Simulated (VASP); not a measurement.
Input of a VASP 6.6.1 run:

File INCAR:

```
SYSTEM = Sc2SnS
  ALGO = Normal
  EDIFF = 1E-6
  ENCUT = 520
  GGA = PE
  ISIF = 2
  ISMEAR = 0
  LASPH = .TRUE.
  LCHARG = .FALSE.
  LREAL = .FALSE.
  LWAVE = .FALSE.
  NBANDS = 29
  NELM = 100
  PREC = Accurate
  SIGMA = 0.1
```

File KPOINTS:

```
k-points
0
G
  4 4 4
  0 0 0
```

POSCAR

```
Sc2SnS
1.0
    4.9804250965      0.0000000000      0.0000000000
    0.0000000000      4.9804250965      0.0000000000
    0.0000000000      0.0000000000      3.7044028267
Sc Sn S
2 1 1
Direct
    0.0000000000      0.5000000000      0.7622375766
    0.5000000000      0.0000000000      0.7622375766
    0.0000000000      0.0000000000      0.2616357994
    0.5000000000      0.5000000000      0.7593617775
```

Potentials or basis: VASP PAW PBE potentials, release 64 (Sc_sv, Sn_d, S).

Launch:

```sh
$ cat potpaw_PBE.64/Sc_sv/POTCAR potpaw_PBE.64/Sn_d/POTCAR potpaw_PBE.64/S/POTCAR > POTCAR
$ mpirun -np 1 vasp_std > vasp.out
```

(1) Estimate the pressure.

(2) Predict the band gap on the k mesh.

(3) Estimate the largest force.

Results:

(1) 0.2 GPa.

(2) zero (bands 21 and 22 overlap by 0.67 eV).

(3) 0.011 eV/Å.

Caveat: the k points lie up to 0.42 Å⁻¹ apart, too coarse for converged energies and pressures of a metal; spin-orbit coupling is left out, which moves the levels of the heavy elements.

Time and hardware: the PBE single point behind this (4 atoms in its input) took 70 s of wall time on one MPI rank of virtual AMD Turin. The host was shared with other jobs.
